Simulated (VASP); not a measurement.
OSZICAR of a VASP run on TiN (rock salt):

### OSZICAR
```
       N       E                     dE             d eps       ncg     rms          rms(c)
DAV:   1     0.263918800199E+03    0.26392E+03   -0.19747E+07  2016   0.310E+07
DAV:   2    -0.106446480876E+05   -0.10909E+05   -0.10314E+05  3504   0.147E+03
DAV:   3    -0.689927332136E+03    0.99547E+04   -0.73638E+03  3360   0.359E+03
DAV:   4    -0.153486149691E+03    0.53644E+03   -0.19781E+03  3736   0.362E+02
DAV:   5    -0.100707212207E+03    0.52779E+02   -0.95466E+02  3568   0.156E+02    0.296E+01
DAV:   6    -0.270956498104E+02    0.73612E+02   -0.35206E+02  2252   0.118E+02    0.705E+00
DAV:   7    -0.281917631766E+02   -0.10961E+01   -0.14368E+01  2760   0.411E+01    0.335E+00
DAV:   8    -0.287397816580E+02   -0.54802E+00   -0.20323E+00  2300   0.164E+01    0.210E+00
DAV:   9    -0.287602464114E+02   -0.20465E-01   -0.67872E-01  2924   0.650E+00    0.161E+00
DAV:  10    -0.287546214265E+02    0.56250E-02   -0.23231E-02  2204   0.180E+00    0.142E+00
DAV:  11    -0.287303964604E+02    0.24225E-01   -0.89466E-02  2784   0.333E+00    0.116E+00
DAV:  12    -0.287347279581E+02   -0.43315E-02   -0.29356E-02  2288   0.278E+00    0.464E-01
DAV:  13    -0.287370690659E+02   -0.23411E-02   -0.84977E-03  2496   0.801E-01    0.362E-01
DAV:  14    -0.287370603443E+02    0.87216E-05   -0.63531E-04  2172   0.346E-01    0.286E-01
DAV:  15    -0.287373290663E+02   -0.26872E-03   -0.93004E-04  2168   0.322E-01    0.471E-02
DAV:  16    -0.287373840249E+02   -0.54959E-04   -0.25177E-04  2572   0.144E-01    0.279E-02
DAV:  17    -0.287373771409E+02    0.68840E-05   -0.28752E-05  2180   0.648E-02    0.121E-02
DAV:  18    -0.287373808488E+02   -0.37079E-05   -0.19017E-05  2892   0.440E-02    0.207E-02
DAV:  19    -0.287373805153E+02    0.33353E-06   -0.62379E-06  1804   0.301E-02
   1 F= -.28737381E+02 E0= -.28737137E+02  d E =-.287374E+02
       N       E                     dE             d eps       ncg     rms          rms(c)
DAV:   1    -0.287470170198E+02   -0.96362E-02   -0.27187E-01  2024   0.856E+00    0.995E-01
DAV:   2    -0.287352800427E+02    0.11737E-01   -0.34214E-02  2280   0.339E+00    0.341E-01
DAV:   3    -0.287365781607E+02   -0.12981E-02   -0.17028E-02  2212   0.118E+00    0.937E-02
DAV:   4    -0.287370624968E+02   -0.48434E-03   -0.47165E-03  2428   0.627E-01    0.124E-01
DAV:   5    -0.287370596784E+02    0.28184E-05   -0.17986E-04  2252   0.144E-01    0.138E-01
DAV:   6    -0.287372101732E+02   -0.15049E-03   -0.11476E-04  2048   0.142E-01    0.817E-02
DAV:   7    -0.287372391107E+02   -0.28938E-04   -0.83111E-05  2192   0.120E-01    0.280E-02
DAV:   8    -0.287372461454E+02   -0.70347E-05   -0.12137E-05  2128   0.430E-02    0.243E-02
DAV:   9    -0.287372470760E+02   -0.93069E-06   -0.29254E-07  1040   0.909E-03
   2 F= -.28737247E+02 E0= -.28737009E+02  d E =0.133439E-03
       N       E                     dE             d eps       ncg     rms          rms(c)
DAV:   1    -0.287408018087E+02   -0.35557E-02   -0.90943E-02  2024   0.491E+00    0.574E-01
DAV:   2    -0.287368687304E+02    0.39331E-02   -0.11167E-02  2304   0.195E+00    0.199E-01
DAV:   3    -0.287373250567E+02   -0.45633E-03   -0.56454E-03  2216   0.676E-01    0.543E-02
DAV:   4    -0.287374953661E+02   -0.17031E-03   -0.15901E-03  2428   0.359E-01    0.707E-02
DAV:   5    -0.287375001185E+02   -0.47524E-05   -0.61653E-05  2232   0.835E-02    0.764E-02
DAV:   6    -0.287375531198E+02   -0.53001E-04   -0.25736E-05  2084   0.649E-02    0.586E-02
DAV:   7    -0.287376016323E+02   -0.48513E-04   -0.38533E-05  2868   0.776E-02    0.304E-02
DAV:   8    -0.287376021863E+02   -0.55394E-06   -0.11532E-05  2084   0.437E-02    0.253E-02
DAV:   9    -0.287376016174E+02    0.56890E-06   -0.71821E-07  1080   0.112E-02
   3 F= -.28737602E+02 E0= -.28737360E+02  d E =-.221102E-03
```

**Question.** Which electronic solver shows in the log?

**Answer.** It is blocked Davidson (ALGO = Normal, or the opening steps of other solvers). The INCAR had ALGO = Normal.

**Question.** Can the final energy be trusted as converged?

**Answer.** Self-consistency was reached. It stopped with EDIFF = 1E-6, NELM = 100, NSW = 60 and EDIFFG = -0.01 after 3 ionic steps (TPSS meta-GGA, plane waves, VASP's PBE PAW potentials (set 64)).

The compound is TiN in the rock salt structure. This run relaxes it. Symmetry was kept, so distortions that lower it aren't found. The electron count is odd and the run is not spin-polarised, which forces a metal.
